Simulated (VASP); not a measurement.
OSZICAR of a VASP run on K (bcc):

File OSZICAR:
```
...
DAV:   5    -0.241014888082E-01   -0.65913E-01   -0.25807E-01  1112   0.332E+00    0.773E-01
DAV:   6    -0.241019843369E-01   -0.49553E-06   -0.13255E-03   912   0.373E-01    0.319E-01
DAV:   7    -0.239698838200E-01    0.13210E-03   -0.24775E-04  1168   0.162E-01    0.244E-02
DAV:   8    -0.239866007004E-01   -0.16717E-04   -0.29302E-05  1144   0.314E-02    0.377E-02
DAV:   9    -0.239914198854E-01   -0.48192E-05   -0.19657E-06  1032   0.142E-02    0.102E-02
DAV:  10    -0.239918422538E-01   -0.42237E-06   -0.73564E-08   512   0.355E-03    0.469E-03
DAV:  11    -0.239921121573E-01   -0.26990E-06   -0.40692E-08   408   0.250E-03    0.141E-04
DAV:  12    -0.239920993284E-01    0.12829E-07   -0.55751E-09   384   0.763E-04
   3 F= 0.26734511E+01 E0= 0.26729973E+01  d E =-.282531E+01
       N       E                     dE             d eps       ncg     rms          rms(c)
DAV:   1    -0.199141385791E+00   -0.17515E+00   -0.21106E+00   856   0.177E+01    0.242E+00
DAV:   2    -0.132843899741E+00    0.66297E-01   -0.18415E-01   920   0.532E+00    0.799E-01
DAV:   3    -0.118576711332E+00    0.14267E-01   -0.63382E-02  1120   0.229E+00    0.749E-01
DAV:   4    -0.120264470028E+00   -0.16878E-02   -0.21861E-03  1208   0.305E-01    0.271E-01
DAV:   5    -0.121015654314E+00   -0.75118E-03   -0.32015E-03  1024   0.345E-01    0.679E-02
DAV:   6    -0.120989855696E+00    0.25799E-04   -0.45489E-05   960   0.648E-02    0.101E-02
DAV:   7    -0.120989081622E+00    0.77407E-06   -0.59957E-06  1208   0.183E-02    0.406E-03
DAV:   8    -0.120989917629E+00   -0.83601E-06   -0.15103E-07   880   0.357E-03    0.689E-04
DAV:   9    -0.120990006964E+00   -0.89335E-07   -0.80768E-09   376   0.959E-04
   4 F= 0.26703825E+01 E0= 0.26700835E+01  d E =-.282838E+01
       N       E                     dE             d eps       ncg     rms          rms(c)
DAV:   1    -0.120876654848E+00    0.11326E-03   -0.30498E-06   808   0.214E-02    0.255E-03
DAV:   2    -0.120876514410E+00    0.14044E-06   -0.25926E-07   704   0.658E-03    0.892E-04
DAV:   3    -0.120876477552E+00    0.36858E-07   -0.80873E-08   400   0.294E-03
   5 F= 0.26703807E+01 E0= 0.26700815E+01  d E =-.178399E-05
       N       E                     dE             d eps       ncg     rms          rms(c)
DAV:   1    -0.120537007772E+00    0.33951E-03   -0.27098E-05   808   0.647E-02    0.769E-03
DAV:   2    -0.120536011173E+00    0.99660E-06   -0.23354E-06   888   0.195E-02    0.270E-03
DAV:   3    -0.120535800360E+00    0.21081E-06   -0.95465E-07  1128   0.884E-03    0.248E-03
DAV:   4    -0.120535941499E+00   -0.14114E-06   -0.18452E-08   376   0.164E-03    0.739E-04
DAV:   5    -0.120536033667E+00   -0.92168E-07   -0.53444E-08   416   0.164E-03
   6 F= 0.26703752E+01 E0= 0.26700753E+01  d E =-.726126E-05
       N       E                     dE             d eps       ncg     rms          rms(c)
DAV:   1    -0.120534799268E+00    0.11422E-05   -0.12728E-08   376   0.960E-04    0.140E-04
DAV:   2    -0.120534804100E+00   -0.48316E-08   -0.37914E-09   376   0.406E-04
   7 F= 0.26703752E+01 E0= 0.26700753E+01  d E =-.528163E-07
       N       E                     dE             d eps       ncg     rms          rms(c)
DAV:   1    -0.120531018820E+00    0.37804E-05   -0.48305E-09   376   0.916E-04    0.127E-04
DAV:   2    -0.120531022203E+00   -0.33833E-08   -0.68821E-10   376   0.340E-04
   8 F= 0.26703751E+01 E0= 0.26700752E+01  d E =-.118068E-06
       N       E                     dE             d eps       ncg     rms          rms(c)
DAV:   1    -0.120523450948E+00    0.75679E-05   -0.11577E-08   376   0.140E-03    0.161E-04
DAV:   2    -0.120523451030E+00   -0.82082E-10   -0.10032E-09   376   0.523E-04
   9 F= 0.26703750E+01 E0= 0.26700751E+01  d E =-.241181E-06
       N       E                     dE             d eps       ncg     rms          rms(c)
DAV:   1    -0.120508304291E+00    0.15147E-04   -0.43711E-08   376   0.272E-03    0.319E-04
DAV:   2    -0.120508300589E+00    0.37013E-08   -0.48652E-09   376   0.107E-03
  10 F= 0.26703748E+01 E0= 0.26700748E+01  d E =-.479270E-06
       N       E                     dE             d eps       ncg     rms          rms(c)
DAV:   1    -0.120478006539E+00    0.30298E-04   -0.17485E-07   376   0.545E-03    0.650E-04
DAV:   2    -0.120477995815E+00    0.10724E-07   -0.20433E-08   376   0.216E-03
  11 F= 0.26703743E+01 E0= 0.26700743E+01  d E =-.951385E-06
       N       E                     dE             d eps       ncg     rms          rms(c)
DAV:   1    -0.120417427953E+00    0.60579E-04   -0.81030E-07   872   0.109E-02    0.137E-03
DAV:   2    -0.120417362781E+00    0.65172E-07   -0.76456E-08   376   0.354E-03
  12 F= 0.26703734E+01 E0= 0.26700732E+01  d E =-.187145E-05
       N       E                     dE             d eps       ncg     rms          rms(c)
DAV:   1    -0.120296258569E+00    0.12117E-03   -0.28656E-06   760   0.216E-02    0.244E-03
DAV:   2    -0.120296109267E+00    0.14930E-06   -0.27456E-07   728   0.679E-03    0.104E-03
DAV:   3    -0.120296088313E+00    0.20954E-07   -0.97152E-08   416   0.313E-03
  13 F= 0.26703715E+01 E0= 0.26700712E+01  d E =-.370047E-05
       N       E                     dE             d eps       ncg     rms          rms(c)
DAV:   1    -0.120054165713E+00    0.24194E-03   -0.13582E-05   792   0.462E-02    0.536E-03
DAV:   2    -0.120053643703E+00    0.52201E-06   -0.11387E-06   880   0.138E-02    0.190E-03
DAV:   3    -0.120053542091E+00    0.10161E-06   -0.47497E-07   944   0.630E-03    0.179E-03
DAV:   4    -0.120053641166E+00   -0.99075E-07   -0.18567E-08   376   0.146E-03
  14 F= 0.26703678E+01 E0= 0.26700670E+01  d E =-.744944E-05
       N       E                     dE             d eps       ncg     rms          rms(c)
DAV:   1    -0.119570646070E+00    0.48290E-03   -0.54469E-05   816   0.907E-02    0.110E-02
DAV:   2    -0.119568700968E+00    0.19451E-05   -0.47350E-06   848   0.277E-02    0.381E-03
DAV:   3    -0.119568291141E+00    0.40983E-06   -0.18710E-06  1128   0.124E-02    0.350E-03
DAV:   4    -0.119568504198E+00   -0.21306E-06   -0.35590E-08   384   0.225E-03    0.100E-03
DAV:   5    -0.119568634107E+00   -0.12991E-06   -0.13073E-07   656   0.227E-03    0.447E-04
DAV:   6    -0.119568675489E+00   -0.41382E-07   -0.52409E-09   376   0.575E-04
  15 F= 0.26703604E+01 E0= 0.26700587E+01  d E =-.148325E-04
       N       E                     dE             d eps       ncg     rms          rms(c)
DAV:   1    -0.118606350390E+00    0.96228E-03   -0.22666E-04   856   0.183E-01    0.225E-02
DAV:   2    -0.118598701514E+00    0.76489E-05   -0.19459E-05   896   0.550E-02    0.765E-03
DAV:   3    -0.118597122572E+00    0.15789E-05   -0.74025E-06  1128   0.248E-02    0.697E-03
DAV:   4    -0.118597652479E+00   -0.52991E-06   -0.20857E-07   912   0.442E-03    0.203E-03
DAV:   5    -0.118597976269E+00   -0.32379E-06   -0.30232E-07  1032   0.362E-03    0.622E-04
DAV:   6    -0.118598067951E+00   -0.91683E-07   -0.41321E-09   376   0.722E-04
  16 F= 0.26703465E+01 E0= 0.26700429E+01  d E =-.287488E-04
       N       E                     dE             d eps       ncg     rms          rms(c)
DAV:   1    -0.116688371162E+00    0.19096E-02   -0.91008E-04   864   0.367E-01    0.452E-02
DAV:   2    -0.116658256323E+00    0.30115E-04   -0.77912E-05   904   0.110E-01    0.154E-02
DAV:   3    -0.116652135541E+00    0.61208E-05   -0.29657E-05  1128   0.496E-02    0.140E-02
DAV:   4    -0.116653588641E+00   -0.14531E-05   -0.86911E-07  1192   0.881E-03    0.397E-03
DAV:   5    -0.116654367867E+00   -0.77923E-06   -0.10887E-06  1032   0.690E-03    0.118E-03
DAV:   6    -0.116654543401E+00   -0.17553E-06   -0.14197E-08   384   0.137E-03    0.192E-04
DAV:   7    -0.116654540196E+00    0.32047E-08   -0.14474E-09   376   0.482E-04
  17 F= 0.26703217E+01 E0= 0.26700145E+01  d E =-.535738E-04
       N       E                     dE             d eps       ncg     rms          rms(c)
DAV:   1    -0.112894479507E+00    0.37601E-02   -0.36425E-03   864   0.734E-01    0.903E-02
DAV:   2    -0.112775815687E+00    0.11866E-03   -0.31188E-04   904   0.219E-01    0.307E-02
DAV:   3    -0.112751807972E+00    0.24008E-04   -0.11895E-04  1128   0.994E-02    0.279E-02
DAV:   4    -0.112756241146E+00   -0.44332E-05   -0.34866E-06  1224   0.177E-02    0.787E-03
DAV:   5    -0.112758335581E+00   -0.20944E-05   -0.43147E-06  1032   0.138E-02    0.237E-03
DAV:   6    -0.112758700742E+00   -0.36516E-06   -0.57500E-08   440   0.275E-03    0.373E-04
DAV:   7    -0.112758693714E+00    0.70278E-08   -0.52832E-09   384   0.914E-04
  18 F= 0.26702836E+01 E0= 0.26699695E+01  d E =-.916539E-04
       N       E                     dE             d eps       ncg     rms          rms(c)
DAV:   1    -0.105476475799E+00    0.72822E-02   -0.14599E-02   864   0.147E+00    0.180E-01
DAV:   2    -0.105004600048E+00    0.47188E-03   -0.12492E-03   904   0.439E-01    0.613E-02
DAV:   3    -0.104909563669E+00    0.95036E-04   -0.47843E-04  1128   0.199E-01    0.557E-02
DAV:   4    -0.104924567708E+00   -0.15004E-04   -0.14021E-05  1224   0.360E-02    0.155E-02
DAV:   5    -0.104930863261E+00   -0.62956E-05   -0.17044E-05  1032   0.275E-02    0.478E-03
DAV:   6    -0.104931667605E+00   -0.80434E-06   -0.25581E-07   904   0.551E-03    0.542E-04
DAV:   7    -0.104931653028E+00    0.14577E-07   -0.10133E-08   384   0.992E-04
  19 F= 0.26702539E+01 E0= 0.26699266E+01  d E =-.121357E-03
```

**Question.** Which electronic solver shows in the log?

**Answer.** It is blocked Davidson (ALGO = Normal, or the opening steps of other solvers). The INCAR had ALGO = Normal.

**Question.** Can the final energy be trusted as converged?

**Answer.** The calculation finished and met its thresholds. It stopped with EDIFF = 1E-7, NELM = 100, NSW = 40 and EDIFFG = -0.01 after 19 ionic steps (PBEsol GGA, plane waves, VASP's PBE PAW potentials (set 64)). Energy and stress use the plane-wave basis of the starting cell.

The compound is K in the bcc structure. This run relaxes it under an external pressure of 15 GPa. Symmetry was kept, so distortions that lower it aren't found.
